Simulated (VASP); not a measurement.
## Ca2ZrN2: relaxation of cell and atoms with PBE

Crystal: Ca2ZrN2.

```
Ca Zr N
1.0
    -1.79809    1.79809    5.64381
     1.79809   -1.79809    5.64381
     1.79809    1.79809   -5.64381
Ca Zr N
2 1 2
Direct
  0.35300 0.35300 0.00000
  0.64700 0.64700 0.00000
  0.00000 0.00000 0.00000
  0.50000 0.00000 0.50000
  0.00000 0.50000 0.50000
```

The cell was built by a generator and needn't be a form met in nature.

```yaml
Program: VASP 6.6.1
Task: relaxation of cell and atoms
Functional: PBE
Potentials_or_basis: VASP PAW PBE potentials, release 64 (Ca_sv, Zr_sv, N)
Cutoff: 520 eV
k_mesh: 5 × 5 × 5
Occupations: gaussian, width 0.15 eV
Spin: no spin polarisation
Further_INCAR_settings: PREC = Normal; ALGO = Fast; EDIFF = 0.0001; IBRION = 2; EDIFFG = -0.08; NSW = 24; ISIF = 3
```

| Property | Result |
| --- | --- |
| Relaxed volume | 19.95 Å³/atom |
| Relaxed cell | a = 6.222 Å, b = 6.222 Å, c = 6.222 Å, α = 139.73°, β = 139.73°, γ = 58.27° |
| Space group after relaxing (to 0.05 Å) | I4/mmm (No. 139) |
| Energy gained by relaxing | 1534.3 meV/atom |
| Ionic steps | 13 |
| Pressure after relaxing | 0.3 GPa |
| Largest force after relaxing | 0.067 eV/Å |
| Band gap on the k mesh | 0.67 eV, indirect (least direct gap 0.76 eV) |

Forces on the atoms (eV/Å):
```
Ca   0.000  0.000  0.067
Ca   0.000  0.000 -0.067
Zr   0.000  0.000  0.000
N    0.000  0.000  0.000
N    0.000  0.000  0.000
```

Stress tensor (GPa, compression positive):
```
0.31 0.00 0.00
0.00 0.31 0.00
0.00 0.00 0.39
```

Step by step:
| step | energy change (eV) | largest force (eV/Å) | pressure (GPa) | volume (Å³) |
| --- | --- | --- | --- | --- |
| 1 | 0.0000 | 0.4547 | 72.64 | 72.99 |
| 2 | 20.8196 | 1.0741 | -16.82 | 162.70 |
| 3 | -4.8869 | 1.9306 | -18.72 | 131.65 |
| 4 | -6.8181 | 2.0648 | -9.47 | 112.57 |
| 5 | -7.0494 | 2.0118 | -1.29 | 103.75 |
| 6 | -7.0537 | 2.0209 | -2.42 | 104.85 |
| 7 | -7.5282 | 1.2043 | -2.13 | 101.98 |
| 8 | -7.6516 | 0.2457 | -1.66 | 99.87 |
| 9 | -7.6519 | 0.1788 | -1.65 | 99.76 |
| 10 | -7.6453 | 0.0211 | 2.87 | 96.65 |
| 11 | -7.6634 | 0.0966 | 0.30 | 98.38 |
| 12 | -7.6663 | 0.0911 | 0.32 | 98.73 |
| 13 | -7.6716 | 0.0667 | 0.34 | 99.75 |

Final structure:
```
Ca Zr N
1.0
    -2.14208    2.14208    5.43497
     2.14208   -2.14208    5.43497
     2.14208    2.14208   -5.43497
Ca Zr N
2 1 2
Direct
  0.36937 0.36937 0.00000
  0.63063 0.63063 0.00000
  0.00000 0.00000 0.00000
  0.50000 0.00000 0.50000
  0.00000 0.50000 0.50000
```

Levels at points of the mesh, in eV from the valence-band top:
```csv
k point,band 19,band 20,band 21,band 22,band 23,band 24
"(0.00, 0.00, 0.00)",-1.94,-0.02,-0.02,1.18,1.67,1.67
```

Run time: 3.3 min on 2 MPI ranks on Intel(R) Xeon(R) Platinum 8488C (Sapphire Rapids) (shared host), peak memory 0.23 GiB a rank.

Caveat: the k mesh is coarse (spacing up to 0.49 Å⁻¹), so the values aren't converged; the volume moved by over 15 % at a fixed basis, so the end points are rough; an odd mesh through Γ misses points on the zone boundary, where band edges often lie; the relaxation stopped at a loose force limit of 0.08 eV/Å, so its end isn't a converged minimum.
